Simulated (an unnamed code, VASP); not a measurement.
# Cross-check of PtSe2 between VASP and the unnamed code

One calculation is typed for both programs; each brings its own data sets. How far apart do they land? The cell is taken from a series of runs on this material, whose earlier steps may have relaxed, scaled, displaced or heated it; both programs get it as it stands.

Calculated with the unnamed code; plane waves, with VASP 6.6.1 beside it; PBE.

### 1. The structure

The cell holds 3 atoms: 1 Pt and 2 Se. Cell: a = 3.640 Å, b = 3.640 Å, c = 30.460 Å, α = 90.0°, β = 90.0°, γ = 120.0°. Vacuum lies along c.

### 2. The unnamed code: zone-centre phonons, PBE

The unnamed code runs on its default PAW (the set named soft_2) files.

Second derivatives magnify differences that forces hide, and they need a tight electronic threshold.

input.yaml

```yaml
crystal:
  lattice:
    - [3.6403644546, 0.0, 0.0]
    - [-1.8201822273, 3.1526480967, 0.0]
    - [0.0, 0.0, 30.46]
  atoms:
    - { symbol: Pt, position: [0.3333333333, 0.6666666667, 0.3282994091] }
    - { symbol: Se, position: [0.6666666667, 0.3333333333, 0.3765500768] }
    - { symbol: Se, position: [0.6666666667, 0.3333333333, 0.2800487414] }
  periodic: [true, true, false]
kpoints:
  mp_grid: { grid: [18, 18, 1] }
hamiltonian:
  xc: pbe
scf:
  occupations: { method: methfessel_paxton, width: 0.2 }
output:
  eigenvalues: true
phonons:
  method: dfpt
```

Command:

```bash
$ dft run input.yaml --threads 4 --pin off --max-ram 14336MiB --backend cpu --events-out ev --progress --plain --runs-dir out
```

Numbers of over 12 decimals in the logs are rounded to 6 here.

The log of the run:

```text
Warning: crystal.symmetry: narrowed to the stabiliser of the run's FFT grids — unitary ops 12 → 6. A phonons.method: dfpt run fills in the rows of the dynamical matrix that it does not solve by its symmetry operations, which is exact only for operations that map its FFT grids onto themselves: filled in by any other, the frequencies could depend on the order in which like atoms are typed, or, by more than the grids' own error, on where the crystal sits among the grids' points. Excluded: 6 operations. The run can therefore solve more perturbations, solve them on more k-points, or both, and cost more. [rest of the remark cut]
Engine: dft, aarch64-unknown-linux-gnu
Pseudopotentials: kind: paw
Pseudopotential: Pt, paw, valence charge 18, recommended cutoff 420 eV (normal), Pt.paw
Pseudopotential: Se, paw, valence charge 16, recommended cutoff 420 eV (normal), Se.paw
Functional definition: PBE
  parameter kappa = 0.804
  parameter beta = 0.066725
  exchange = pbe_x(kappa = kappa, mu = beta*pi^2/3)
  correlation = pbe_c(beta = beta)
Crystal: 3 atoms, lattice volume = 349.583 Å³
Basis set: ecut = 420 eV, 6773 PW (Γ), exchange–correlation on 50×50×432 points (8 copies of the dense FFT grid, shifted against one another)
Bands: 30, of which v1, the nominal top of the filled ones, is band 25 counted from 1 (24 counted from 0)
Symmetry: 12 space group operations
k-points: 91 of 324 (irreducible under 2 space group operations, time reversal used)
Non-local potential: Pt, projectors of the file, l = 0: 3, l = 1: 2, l = 2: 2, l = 3: 1
Non-local potential: Se, projectors of the file, l = 0: 2, l = 1: 2, l = 2: 3, l = 3: 1
PAW form: soft (Blöchl's): semilocal exchange-correlation on the pseudo side does not see the compensation charge
PAW one-centre angular grid: Pt, 590 points (default); XC on 64 Gauss nodes
PAW one-centre angular grid: Se, 590 points (default); XC on 64 Gauss nodes
Initial density: superposition of atomic densities (neutral atoms: chi_scale 0, normalization atom), corrected by the library's trained network
Initial wavefunctions: pseudopotential atomic-orbital guess
Functional: x = pbe(κ = 0.804, μ = 0.219515), c = pbe(β = 0.066725)
SCF iter   1: F=—  HF=-23460.999630 eV  |F-HF|=—  |Δ(HF+E_count)|=         —  Δρ=2.49e-3  dr2=2.28e-2  ethr=1.77e-3  ⟨swp⟩=11.7  Hψ=15773  notcnv=0
preconditioner: auto → LDOS  [metal: Δε(μ)=0.045 eV  Ē_g=8.870 eV  σ=0.200 eV  W_gap=0.19  n_scr=18 (ndim 8)  ℏωp=9.3 eV  f_vac=0.782  D(μ)=2.31/eV (n_scr^D=10)  β→1.0]
SCF iter   2: F=—  HF=-23460.993179 eV  |F-HF|=—  |Δ(HF+E_count)|=   6.45e-3  S|Δr|=    0.00e0  Δρ=5.54e-4  dr2=1.69e-3  ethr=4.57e-5  ⟨swp⟩=3.2  Hψ=6888  notcnv=0
SCF iter   3: F=—  HF=-23460.993567 eV  |F-HF|=—  |Δ(HF+E_count)|=   3.89e-4  S|Δr|=    0.00e0  Δρ=3.81e-4  dr2=9.93e-4  ethr=3.39e-6  ⟨swp⟩=4.0  Hψ=6970  notcnv=0
SCF iter   4: F=—  HF=-23460.993283 eV  |F-HF|=—  |Δ(HF+E_count)|=   2.85e-4  S|Δr|=    0.00e0  Δρ=6.99e-5  dr2=2.00e-5  ethr=1.99e-6  ⟨swp⟩=3.2  Hψ=5502  notcnv=0
SCF iter   5: F=—  HF=-23460.993294 eV  |F-HF|=—  |Δ(HF+E_count)|=   1.10e-5  S|Δr|=    0.00e0  Δρ=1.38e-5  dr2=2.46e-6  ethr=3.99e-8  ⟨swp⟩=4.4  Hψ=6829  notcnv=0
SCF iter   6: F=—  HF=-23460.993399 eV  |F-HF|=—  |Δ(HF+E_count)|=   1.06e-4  S|Δr|=    0.00e0  Δρ=5.47e-6  dr2=3.61e-7  ethr=4.91e-9  ⟨swp⟩=2.2  Hψ=4743  notcnv=0
SCF iter   7: F=—  HF=-23460.993399 eV  |F-HF|=—  |Δ(HF+E_count)|=   4.94e-8  S|Δr|=    0.00e0  Δρ=1.72e-6  dr2=2.55e-8  ethr=7.21e-10  ⟨swp⟩=3.0  Hψ=5668  notcnv=0
SCF iter   8: F=—  HF=-23460.993400 eV  |F-HF|=—  |Δ(HF+E_count)|=   1.84e-7  S|Δr|=    0.00e0  Δρ=2.63e-7  dr2=3.68e-10  ethr=5.10e-11  ⟨swp⟩=3.3  Hψ=4542  notcnv=0
SCF iter   9: F=—  HF=-23460.993400 eV  |F-HF|=—  |Δ(HF+E_count)|=   2.63e-9  S|Δr|=    0.00e0  Δρ=5.43e-8  dr2=1.06e-11  ethr=1.00e-12  ⟨swp⟩=3.8  Hψ=6279  notcnv=0
SCF iter  10: F=-23460.993400 eV  HF=-23460.993400 eV  |F-HF|=7.28e-12  |Δ(HF+E_count)|=  3.78e-10  S|Δr|=    0.00e0  Δρ=1.39e-8  dr2=6.30e-13  ethr=1.00e-12  ⟨swp⟩=14.9  Hψ=19606  notcnv=0
SCF 1 converged in 10 iterations: F = -23460.993400 eV  dr2 = 6.30e-13
  greatest PAW one-centre occupation: 1.000 electrons in one spin orbital (limit 2), on the Pt atom at site 0 (counted from 0), in its partial waves of l = 0
DFPT response loops at Γ: preconditioner auto → none (partly filled bands, converged f_vac=0.781); β = 0.50; Broyden in place of MSR1
SCF converged after 10 iterations
Stability not checked: this state was not tested for a lower state beside it, because cold or Methfessel-Paxton smearing, or corrected tetrahedra, fill the levels in a way that the test cannot read (fill_not_monotonic; see scf.lower_state_search)
Free energy (F): -23460.993400 eV
Harris-Foulkes:  -23460.993400 eV  (|F-HF|=7.28e-12)
Internal energy: -23460.990509 eV  (E = F + TS)
E sigma→0 (E₀):  -23460.992677 eV
Entropy (-TS):   -0.002891 eV (-0.964 meV/atom)
Fermi energy:    -4.712665 eV
Step filling:    the computed levels leave a gap of 0.0000 eV = 0.0 smearing widths at the electron count; against every level under it full and every level over it empty, smearing changes F+E_penalty+E_count by -3.437 meV and its σ→0 estimate by -2.715 meV
--- Per-component energies (eV) ---
  E_band       = -1843.481181
  E_kinetic    = 871.242365
  E_local      = -128134.017602  (includes V_loc(G=0)·N_el)
  E_nonlocal   = -988.356805
  E_hartree    = 63379.459775
  E_xc         = -468.021041
  E_vxc        = -496.265543  (∫ρ·V_xc dr)
  E_paw        = -13278.959066  (= ΣΔE_a)
  E_vpaw       = 144.997843  (= ΣTr[D̂ρ^β])
  E_aug_tail   = -0.000996  (compensation charges beyond the density's cutoff)
  E_ewald      = 55157.662862
  E_smearing   = -0.002891  (= −TS)
  E_closure    = -0.000000  (closes the sum)
  Σ components = -23460.993400   (vs F -23460.993400, Δ=0.00e0)
--- Band table (eV; the first three rows and the last of 91) ---
  k-point 0: bands = [... 21 lower, -7.2118, -6.1919, -4.1392, -4.1392, -3.9130, -3.9130, -2.1026, -0.4058, ... 1 higher]
  k-point 1: bands = [... 21 lower, -7.2469, -6.1504, -4.2766, -4.1087, -4.0948, -3.9848, -1.8792 (-1.8792°), -0.3502, ... 1 higher]
  k-point 2: bands = [... 21 lower, -7.3527, -6.0602, -4.5897, -4.4732, -4.1856, -4.0239, -1.3935 (-1.3935°), -0.2069, ... 1 higher]
  k-point 90: bands = [... 21 lower, -8.0786, -7.3611, -7.0960, -5.5976, -4.3294, -3.4851, -0.4507, 1.3387, ... 1 higher]
  ° read free of the cell's end (the report's vacuum.weakly_bound_levels)
--- Phonons (Γ-DFPT): 6 representative perturbations + reference, on 91 of 324 k-points (Σ response iterations 32) ---
  ASR residual: 1.401e-4 → 0.000e0 eV/Å²; symmetrization residual: 5.029e-5 eV/Å²
  The last average, over the group as it would stand without the narrowing to the FFT grids, took up to 7.469e-6 eV/Å² of the zone centre's force constants
  ASR residual per site (eV/Å²): 1.40e-4 2.80e-5 4.88e-5
  Γ frequencies (cm⁻¹): 0.00 0.00 0.00 101.89 101.89 110.98 110.98 124.42 190.63
  non-analytic LO–TO correction: not included (Born effective charges unavailable; polar crystals: no LO–TO splitting at Γ)
```

It took 4.5 min on 4 threads of Arm Neoverse V1, shared host; peak memory 2.9 GiB.

Reading the cycles: dr2 is the Hartree energy of the density residual (eV), the measure of convergence; HF is the Harris–Foulkes estimate of the energy, which meets the free energy F at convergence.

(Part 1 of 2 ends here.)

[Lines on the potential files, build, host, timing and source positions are cut from VASP's logs without a mark.]

[Logs are printed without paths, hosts, clocks, repeated set-up lines and the standing remarks that a program may print on its own settings, such as how far it seeks lower states.]

[Hosts, paths, dates, database ids (printed as entryN), source tags and the programs' standing remarks are cut or masked in the printed files.]

[VASP runs that did not converge can be left out without a line of their own.]
